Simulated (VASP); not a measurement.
Method: revPBE GGA, VASP's PBE PAW potentials (set 64) (plane waves; VASP).

A VASP calculation is set up with these files.

### INCAR
```
SYSTEM = KNbO3
PREC = Accurate
ENCUT = 400
EDIFF = 1E-12
NELM = 100
ALGO = Normal
LREAL = .FALSE.
LASPH = .TRUE.
ISMEAR = 0
SIGMA = 0.1
GGA = RE
LMAXMIX = 4
LWAVE = .FALSE.
LCHARG = .FALSE.
ISIF = 2
```

File KPOINTS:
```
kpoints
0
Gamma
 4 4 1
0 0 0
```

### POSCAR
```
KNbO3
1
    3.9997670000     0.0000000000     0.0000000000
    0.0000000000     3.9997670000     0.0000000000
    0.0000000000     0.0000000000    18.0438000000
K Nb O
2 2 6
Direct
  0.0000000000   0.0000000000   0.4441750000
  0.0000000000   0.0000000000   0.6674760000
  0.5000000000   0.5000000000   0.3325240000
  0.5000000000   0.5000000000   0.5558250000
  0.0000000000   0.5000000000   0.3325240000
  0.5000000000   0.0000000000   0.3325240000
  0.5000000000   0.5000000000   0.4441750000
  0.0000000000   0.5000000000   0.5558250000
  0.5000000000   0.0000000000   0.5558250000
  0.5000000000   0.5000000000   0.6674760000
```

POTCAR, in this order: K_sv Nb_sv O (PBE.64 set). Program: vasp_std.

The resulting files:

OSZICAR:
```
...
DAV:  12    -0.722329629404E+02    0.73549E-01   -0.10385E-01   824   0.167E+00    0.163E+00
DAV:  13    -0.721533701922E+02    0.79593E-01   -0.53207E-02   808   0.114E+00    0.989E-01
DAV:  14    -0.721160651446E+02    0.37305E-01   -0.15672E-02   768   0.750E-01    0.747E-01
DAV:  15    -0.721004425380E+02    0.15623E-01   -0.21783E-02   896   0.842E-01    0.502E-01
DAV:  16    -0.721031212347E+02   -0.26787E-02   -0.60850E-03   824   0.312E-01    0.587E-01
DAV:  17    -0.721018755007E+02    0.12457E-02   -0.43346E-04   944   0.966E-02    0.526E-01
DAV:  18    -0.720985018055E+02    0.33737E-02   -0.65418E-03   648   0.465E-01    0.353E-01
DAV:  19    -0.720987609196E+02   -0.25911E-03   -0.27274E-03   768   0.244E-01    0.333E-01
DAV:  20    -0.720982835426E+02    0.47738E-03   -0.21193E-03   672   0.278E-01    0.128E-01
DAV:  21    -0.720986446213E+02   -0.36108E-03   -0.77031E-04   840   0.133E-01    0.537E-02
DAV:  22    -0.720995738221E+02   -0.92920E-03   -0.22571E-04   760   0.828E-02    0.117E-01
DAV:  23    -0.721000832854E+02   -0.50946E-03   -0.17057E-04   720   0.823E-02    0.362E-02
DAV:  24    -0.721003075051E+02   -0.22422E-03   -0.67336E-05   792   0.336E-02    0.286E-02
DAV:  25    -0.721005509496E+02   -0.24344E-03   -0.45288E-05   696   0.299E-02    0.218E-02
DAV:  26    -0.721005788073E+02   -0.27858E-04   -0.93844E-06   856   0.168E-02    0.109E-02
DAV:  27    -0.721005888427E+02   -0.10035E-04   -0.15975E-06   768   0.705E-03    0.496E-03
DAV:  28    -0.721005935992E+02   -0.47565E-05   -0.10901E-06   808   0.643E-03    0.153E-03
DAV:  29    -0.721005960261E+02   -0.24269E-05   -0.19784E-07   744   0.217E-03    0.921E-04
DAV:  30    -0.721005964648E+02   -0.43867E-06   -0.24695E-08   936   0.729E-04    0.808E-04
DAV:  31    -0.721005967733E+02   -0.30848E-06   -0.18838E-08   656   0.575E-04    0.591E-04
DAV:  32    -0.721005968234E+02   -0.50102E-07   -0.55469E-09   872   0.403E-04    0.234E-04
DAV:  33    -0.721005968511E+02   -0.27777E-07   -0.28622E-09   720   0.256E-04    0.862E-05
DAV:  34    -0.721005968621E+02   -0.10967E-07   -0.11061E-09   832   0.137E-04    0.105E-04
DAV:  35    -0.721005968675E+02   -0.54079E-08   -0.29499E-10   896   0.688E-05    0.346E-05
DAV:  36    -0.721005968698E+02   -0.22710E-08   -0.16433E-10   856   0.502E-05    0.135E-05
DAV:  37    -0.721005968705E+02   -0.69031E-09    0.74895E-11  1040   0.203E-05    0.132E-05
DAV:  38    -0.721005968704E+02    0.72760E-10    0.69171E-11  1096   0.135E-05    0.196E-05
DAV:  39    -0.721005968709E+02   -0.52842E-09    0.10607E-10  1112   0.116E-05    0.746E-06
DAV:  40    -0.721005968711E+02   -0.12369E-09    0.10160E-10   944   0.470E-06    0.237E-06
DAV:  41    -0.721005968707E+02    0.31105E-09    0.88545E-11   928   0.340E-06    0.181E-06
DAV:  42    -0.721005968708E+02   -0.92768E-10    0.74658E-11   960   0.202E-06    0.690E-07
DAV:  43    -0.721005968707E+02    0.11096E-09    0.62325E-11   936   0.753E-07    0.625E-07
DAV:  44    -0.721005968706E+02    0.11823E-09    0.37313E-11   896   0.628E-07    0.183E-07
DAV:  45    -0.721005968708E+02   -0.16462E-09    0.12302E-10   984   0.465E-07    0.785E-08
DAV:  46    -0.721005968707E+02    0.84583E-10    0.20992E-10   928   0.290E-07    0.285E-08
DAV:  47    -0.721005968706E+02    0.97316E-10    0.79525E-11   952   0.204E-07    0.211E-08
DAV:  48    -0.721005968706E+02   -0.34561E-10    0.43730E-11   840   0.165E-07    0.223E-08
DAV:  49    -0.721005968708E+02   -0.19554E-09    0.73175E-11   896   0.140E-07    0.139E-08
DAV:  50    -0.721005968708E+02    0.36380E-11    0.10280E-10   960   0.105E-07    0.722E-09
DAV:  51    -0.721005968706E+02    0.24284E-09    0.51916E-11   864   0.840E-08    0.902E-09
DAV:  52    -0.721005968709E+02   -0.28558E-09    0.87187E-11   872   0.694E-08    0.820E-09
DAV:  53    -0.721005968707E+02    0.14552E-09    0.76121E-11   872   0.630E-08    0.137E-08
DAV:  54    -0.721005968707E+02   -0.81855E-11    0.86387E-11   888   0.544E-08    0.706E-09
DAV:  55    -0.721005968706E+02    0.17553E-09    0.12681E-10   824   0.420E-08    0.839E-09
DAV:  56    -0.721005968706E+02   -0.80036E-10    0.85101E-11   824   0.380E-08    0.473E-09
DAV:  57    -0.721005968704E+02    0.23465E-09    0.14381E-10   896   0.301E-08    0.682E-09
DAV:  58    -0.721005968708E+02   -0.39199E-09    0.10196E-10   840   0.253E-08    0.594E-09
DAV:  59    -0.721005968706E+02    0.20555E-09    0.11882E-10   848   0.211E-08    0.713E-09
DAV:  60    -0.721005968705E+02    0.12187E-09    0.99443E-11   816   0.191E-08    0.610E-09
DAV:  61    -0.721005968708E+02   -0.31105E-09    0.98452E-11   848   0.157E-08    0.707E-09
DAV:  62    -0.721005968705E+02    0.23738E-09    0.12171E-10   856   0.157E-08    0.898E-09
DAV:  63    -0.721005968707E+02   -0.18917E-09    0.10643E-10   848   0.182E-08    0.616E-09
DAV:  64    -0.721005968708E+02   -0.99135E-10    0.99900E-11   824   0.146E-08    0.758E-09
DAV:  65    -0.721005968706E+02    0.25193E-09    0.83248E-11   760   0.111E-08    0.712E-09
DAV:  66    -0.721005968707E+02   -0.16280E-09    0.10416E-10   824   0.778E-09    0.732E-09
DAV:  67    -0.721005968709E+02   -0.13461E-09    0.88640E-11   792   0.698E-09    0.724E-09
DAV:  68    -0.721005968707E+02    0.19281E-09    0.61028E-11   784   0.589E-09    0.755E-09
DAV:  69    -0.721005968706E+02    0.77307E-10    0.71225E-11   832   0.513E-09    0.735E-09
DAV:  70    -0.721005968706E+02    0.00000E+00    0.96921E-11   808   0.426E-09    0.744E-09
DAV:  71    -0.721005968706E+02    0.35470E-10    0.98546E-11   768   0.376E-09    0.731E-09
DAV:  72    -0.721005968705E+02    0.18190E-10    0.64600E-11   800   0.321E-09    0.737E-09
DAV:  73    -0.721005968707E+02   -0.18736E-09    0.97286E-11   784   0.363E-09    0.727E-09
DAV:  74    -0.721005968708E+02   -0.23647E-10    0.85777E-11   768   0.309E-09    0.697E-09
DAV:  75    -0.721005968707E+02    0.77307E-10    0.80567E-11   816   0.224E-09    0.672E-09
DAV:  76    -0.721005968706E+02    0.71850E-10    0.73423E-11   784   0.192E-09    0.688E-09
DAV:  77    -0.721005968708E+02   -0.16462E-09    0.77381E-11   808   0.166E-09    0.675E-09
DAV:  78    -0.721005968708E+02   -0.20918E-10    0.86620E-11   824   0.159E-09    0.683E-09
DAV:  79    -0.721005968705E+02    0.26375E-09    0.12311E-10   800   0.136E-09    0.677E-09
DAV:  80    -0.721005968705E+02    0.21828E-10    0.75374E-11   800   0.130E-09    0.676E-09
DAV:  81    -0.721005968707E+02   -0.20191E-09    0.94671E-11   800   0.129E-09    0.688E-09
DAV:  82    -0.721005968707E+02    0.23647E-10    0.76064E-11   856   0.103E-09    0.698E-09
DAV:  83    -0.721005968708E+02   -0.10368E-09    0.94846E-11   792   0.918E-10    0.683E-09
DAV:  84    -0.721005968709E+02   -0.75488E-10    0.84494E-11   800   0.843E-10    0.687E-09
DAV:  85    -0.721005968709E+02    0.90949E-11    0.85731E-11   784   0.782E-10    0.664E-09
DAV:  86    -0.721005968708E+02    0.48203E-10    0.82253E-11   792   0.771E-10    0.660E-09
DAV:  87    -0.721005968707E+02    0.12460E-09    0.67812E-11   816   0.626E-10    0.636E-09
DAV:  88    -0.721005968709E+02   -0.20464E-09    0.98303E-11   840   0.622E-10    0.641E-09
DAV:  89    -0.721005968708E+02    0.90949E-10    0.12688E-10   768   0.467E-10    0.627E-09
DAV:  90    -0.721005968709E+02   -0.56389E-10    0.12873E-10   776   0.448E-10    0.635E-09
DAV:  91    -0.721005968708E+02    0.70031E-10    0.90677E-11   792   0.676E-10    0.598E-09
DAV:  92    -0.721005968709E+02   -0.80036E-10    0.11308E-10   792   0.801E-10    0.601E-09
DAV:  93    -0.721005968707E+02    0.14370E-09    0.97125E-11   784   0.504E-10    0.584E-09
DAV:  94    -0.721005968709E+02   -0.22465E-09    0.84720E-11   760   0.358E-10    0.588E-09
DAV:  95    -0.721005968707E+02    0.22737E-09    0.10307E-10   816   0.454E-10    0.580E-09
DAV:  96    -0.721005968708E+02   -0.95497E-10    0.83687E-11   776   0.230E-09    0.434E-09
DAV:  97    -0.721005968707E+02    0.13915E-09    0.12880E-10   832   0.116E-09    0.455E-09
DAV:  98    -0.721005968706E+02    0.74579E-10    0.10265E-10   760   0.978E-10    0.508E-09
DAV:  99    -0.721005968707E+02   -0.59117E-10    0.80522E-11   784   0.126E-09    0.466E-09
DAV: 100    -0.721005968707E+02   -0.68212E-10    0.11588E-10   744   0.663E-10
   1 F= -.72100597E+02 E0= -.72094449E+02  d E =-.122949E-01
```

### OUTCAR
```
------------------------ aborting loop EDIFF was not reached (unconverged)  ----------------------------
  FORCE on cell =-STRESS in cart. coord.  units (eV):
  Direction    XX          YY          ZZ          XY          YZ          ZX
  --------------------------------------------------------------------------------------
  Total       -1.9697274     -1.9697274     -7.5534131      0.0000000      0.0000000     -0.0000000
  in kB      -10.9324959    -10.9324959    -41.9233932      0.0000000      0.0000000     -0.0000000
  external PRESSURE =     -21.2627950 kB  Pullay stress =       0.0000000 kB
  volume of cell :      288.67
      direct lattice vectors                 reciprocal lattice vectors
     3.999767000  0.000000000  0.000000000     0.250014563  0.000000000  0.000000000
     0.000000000  3.999767000  0.000000000     0.000000000  0.250014563  0.000000000
     0.000000000  0.000000000 18.043800000     0.000000000  0.000000000  0.055420699
 POSITION                                       TOTAL-FORCE (eV/Angst)
 -----------------------------------------------------------------------------------
      0.00000      0.00000      8.01460        -0.000000      0.000000      0.326561
      0.00000      0.00000     12.04380        -0.000000     -0.000000      0.631875
      1.99988      1.99988      6.00000         0.000000      0.000000      5.087266
      1.99988      1.99988     10.02920        -0.000000      0.000000      5.660547
      0.00000      1.99988      6.00000        -0.000000      0.000000     -1.476981
      1.99988      0.00000      6.00000        -0.000000      0.000000     -1.476981
      1.99988      1.99988      8.01460        -0.000000      0.000000     -4.578244
      0.00000      1.99988     10.02920        -0.000000      0.000000     -0.846615
      1.99988      0.00000     10.02920        -0.000000      0.000000     -0.846615
      1.99988      1.99988     12.04380        -0.000000     -0.000000     -2.480812
 -----------------------------------------------------------------------------------
    total drift:                                0.000000      0.000000     -0.000470
  FREE ENERGIE OF THE ION-ELECTRON SYSTEM (eV)
  ---------------------------------------------------
  free  energy   TOTEN  =       -72.1005968707 eV

  energy  without entropy=      -72.0883020193  energy(sigma->0) =      -72.09444945
```
(Selected blocks of OUTCAR.)

**stdout**
```
...
DAV:  81    -0.721005968707E+02   -0.20191E-09    0.94671E-11   800   0.129E-09    0.688E-09
DAV:  82    -0.721005968707E+02    0.23647E-10    0.76064E-11   856   0.103E-09    0.698E-09
DAV:  83    -0.721005968708E+02   -0.10368E-09    0.94846E-11   792   0.918E-10    0.683E-09
DAV:  84    -0.721005968709E+02   -0.75488E-10    0.84494E-11   800   0.843E-10    0.687E-09
DAV:  85    -0.721005968709E+02    0.90949E-11    0.85731E-11   784   0.782E-10    0.664E-09
DAV:  86    -0.721005968708E+02    0.48203E-10    0.82253E-11   792   0.771E-10    0.660E-09
DAV:  87    -0.721005968707E+02    0.12460E-09    0.67812E-11   816   0.626E-10    0.636E-09
DAV:  88    -0.721005968709E+02   -0.20464E-09    0.98303E-11   840   0.622E-10    0.641E-09
DAV:  89    -0.721005968708E+02    0.90949E-10    0.12688E-10   768   0.467E-10    0.627E-09
DAV:  90    -0.721005968709E+02   -0.56389E-10    0.12873E-10   776   0.448E-10    0.635E-09
DAV:  91    -0.721005968708E+02    0.70031E-10    0.90677E-11   792   0.676E-10    0.598E-09
DAV:  92    -0.721005968709E+02   -0.80036E-10    0.11308E-10   792   0.801E-10    0.601E-09
DAV:  93    -0.721005968707E+02    0.14370E-09    0.97125E-11   784   0.504E-10    0.584E-09
DAV:  94    -0.721005968709E+02   -0.22465E-09    0.84720E-11   760   0.358E-10    0.588E-09
DAV:  95    -0.721005968707E+02    0.22737E-09    0.10307E-10   816   0.454E-10    0.580E-09
DAV:  96    -0.721005968708E+02   -0.95497E-10    0.83687E-11   776   0.230E-09    0.434E-09
DAV:  97    -0.721005968707E+02    0.13915E-09    0.12880E-10   832   0.116E-09    0.455E-09
DAV:  98    -0.721005968706E+02    0.74579E-10    0.10265E-10   760   0.978E-10    0.508E-09
DAV:  99    -0.721005968707E+02   -0.59117E-10    0.80522E-11   784   0.126E-09    0.466E-09
DAV: 100    -0.721005968707E+02   -0.68212E-10    0.11588E-10   744   0.663E-10

 -----------------------------------------------------------------------------
|                                                                             |
|           W    W    AA    RRRRR   N    N  II  N    N   GGGG   !!!           |
|           W    W   A  A   R    R  NN   N  II  NN   N  G    G  !!!           |
|           W    W  A    A  R    R  N N  N  II  N N  N  G       !!!           |
|           W WW W  AAAAAA  RRRRR   N  N N  II  N  N N  G  GGG   !            |
|           WW  WW  A    A  R   R   N   NN  II  N   NN  G    G                |
|           W    W  A    A  R    R  N    N  II  N    N   GGGG   !!!           |
|                                                                             |
|     The electronic self-consistency was not achieved in the given           |
|     number of steps (NELM). The forces and other quantities evaluated       |
|     might not be reliable so examine the results carefully. If you find     |
|     spurious results, we suggest increasing NELM, if you were close to      |
|     convergence or switching to a different ALGO or adjusting the           |
|     density mixing parameters otherwise.                                    |
|                                                                             |
 -----------------------------------------------------------------------------

   1 F= -.72100597E+02 E0= -.72094449E+02  d E =-.122949E-01
```

Convergence was not reached.

At this cut-off the stress carries a Pulay error, which pulls relaxed volumes low. The cell holds a wide vacuum, so values per volume refer to the whole cell.

The cell is a sheet with vacuum, built from a database entry that may be metastable or hypothetical.
